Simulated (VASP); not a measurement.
All values below come from LDA (Ceperley-Alder, Perdew-Zunger), VASP's LDA PAW potentials (set 64) (plane waves; VASP 6.6.1).

VASP ran on this input.

File KPOINTS:
```
Automatic mesh
0
Gamma
14 14 14
0 0 0
```

File POSCAR:
```
NbC
1
    0.0000000000     2.2136093099     2.2136093099
    2.2136093099     0.0000000000     2.2136093099
    2.2136093099     2.2136093099     0.0000000000
Nb C
1 1
Direct
  0.0000000000   0.0000000000   0.0000000000
  0.5000000000   0.5000000000   0.5000000000
```

INCAR:
```
ALGO = Normal
EDIFF = 1E-7
ENCUT = 520
ISIF = 2
ISMEAR = 1
LASPH = T
LCHARG = F
LMAXMIX = 4
LREAL = F
LWAVE = F
NELM = 100
PREC = Accurate
SIGMA = 0.1
SYSTEM = NbC
```

POTCAR, in this order: Nb_sv C (LDA.64 set). Program: vasp_std.

Output of the run:

File OSZICAR:
```
       N       E                     dE             d eps       ncg     rms          rms(c)
DAV:   1     0.159752627925E+03    0.15975E+03   -0.91653E+03  2520   0.144E+03
DAV:   2    -0.156161878717E+02   -0.17537E+03   -0.16735E+03  2968   0.534E+02
DAV:   3    -0.258123981337E+02   -0.10196E+02   -0.98231E+01  3772   0.105E+02
DAV:   4    -0.263780023258E+02   -0.56560E+00   -0.56332E+00  3632   0.230E+01
DAV:   5    -0.264071508705E+02   -0.29149E-01   -0.28701E-01  4132   0.481E+00    0.135E+01
DAV:   6    -0.228001605796E+02    0.36070E+01   -0.19042E+01  4080   0.401E+01    0.402E+00
DAV:   7    -0.226586622133E+02    0.14150E+00   -0.76008E-01  3820   0.977E+00    0.253E+00
DAV:   8    -0.226465464050E+02    0.12116E-01   -0.11501E-01  3144   0.337E+00    0.682E-01
DAV:   9    -0.226438727721E+02    0.26736E-02   -0.22707E-02  3352   0.113E+00    0.298E-01
DAV:  10    -0.226440922524E+02   -0.21948E-03   -0.15655E-03  4132   0.480E-01    0.162E-01
DAV:  11    -0.226439489706E+02    0.14328E-03   -0.65998E-04  3024   0.194E-01    0.313E-02
DAV:  12    -0.226439500373E+02   -0.10666E-05   -0.40477E-05  3948   0.113E-01    0.145E-02
DAV:  13    -0.226439496904E+02    0.34681E-06   -0.33656E-06  4156   0.214E-02    0.815E-03
DAV:  14    -0.226439496419E+02    0.48558E-07   -0.14606E-07  2148   0.699E-03
   1 F= -.22643950E+02 E0= -.22643648E+02  d E =-.903646E-03
```

### OUTCAR
```
------------------------ aborting loop because EDIFF is reached ----------------------------------------
  FORCE on cell =-STRESS in cart. coord.  units (eV):
  Direction    XX          YY          ZZ          XY          YZ          ZX
  --------------------------------------------------------------------------------------
  Total       -0.0026681     -0.0026681     -0.0026681     -0.0000000      0.0000000     -0.0000000
  in kB       -0.1970538     -0.1970538     -0.1970538     -0.0000000      0.0000000     -0.0000000
  external PRESSURE =      -0.1970538 kB  Pullay stress =       0.0000000 kB
  volume of cell :       21.69
      direct lattice vectors                 reciprocal lattice vectors
     0.000000000  2.213609310  2.213609310    -0.225875450  0.225875450  0.225875450
     2.213609310  0.000000000  2.213609310     0.225875450 -0.225875450  0.225875450
     2.213609310  2.213609310  0.000000000     0.225875450  0.225875450 -0.225875450
  FREE ENERGIE OF THE ION-ELECTRON SYSTEM (eV)
  ---------------------------------------------------
  free  energy   TOTEN  =       -22.6439496419 eV

  energy  without entropy=      -22.6430459959  energy(sigma->0) =      -22.64364843
```
(Selected blocks of OUTCAR.)

File OUTCAR:
```
 val. band max:       12.8203814337   @ k =   0.1429   0.0714   0.0000

 cond. band min:      12.9287778889   @ k =  -0.2143   0.2143   0.0714


 Fermi energy:        12.9275318006

 k-point     1 :       0.0000    0.0000    0.0000
  band No.  band energies     occupation
      1     -42.5139      2.00000
      2     -18.3660      2.00000
      3     -18.3660      2.00000
      4     -18.3660      2.00000
      5      -0.5871      2.00000
      6      11.4695      2.00000
      7      11.4695      2.00000
      8      11.4695      2.00000
      9      12.6116      2.00007
     10      12.6116      2.00007
     11      12.6116      2.00007
     12      13.2282     -0.00018

 k-point     2 :       0.0714    0.0000    0.0000
  band No.  band energies     occupation
      1     -42.5078      2.00000
      2     -18.4165      2.00000
      3     -18.3707      2.00000
      4     -18.3707      2.00000
      5      -0.4506      2.00000
      6      10.8897      2.00000
      7      11.2213      2.00000
      8      11.2213      2.00000
      9      11.9804      2.00000
     10      11.9804      2.00000
     11      12.9464      0.68680
     12      14.3738     -0.00000

 k-point     3 :       0.1429    0.0000    0.0000
  band No.  band energies     occupation
      1     -42.4906      2.00000
      2     -18.5555      2.00000
      3     -18.3836      2.00000
      4     -18.3836      2.00000
      5      -0.0577      2.00000
      6       9.8317      2.00000
      7      10.2549      2.00000
      8      10.2549      2.00000
      9      12.1858      2.00000
     10      12.1858      2.00000
     11      13.3878     -0.00000
     12      15.9144      0.00000

 k-point     4 :       0.2143    0.0000    0.0000
  band No.  band energies     occupation
      1     -42.4656      2.00000
      2     -18.7513      2.00000
      3     -18.4021      2.00000
      4     -18.4021      2.00000
      5       0.5451      2.00000
      6       8.6773      2.00000
...
```

The compound is NbC in the rock salt structure. It was relaxed first. The electron count is odd and the run is not spin-polarised, which forces a metal.
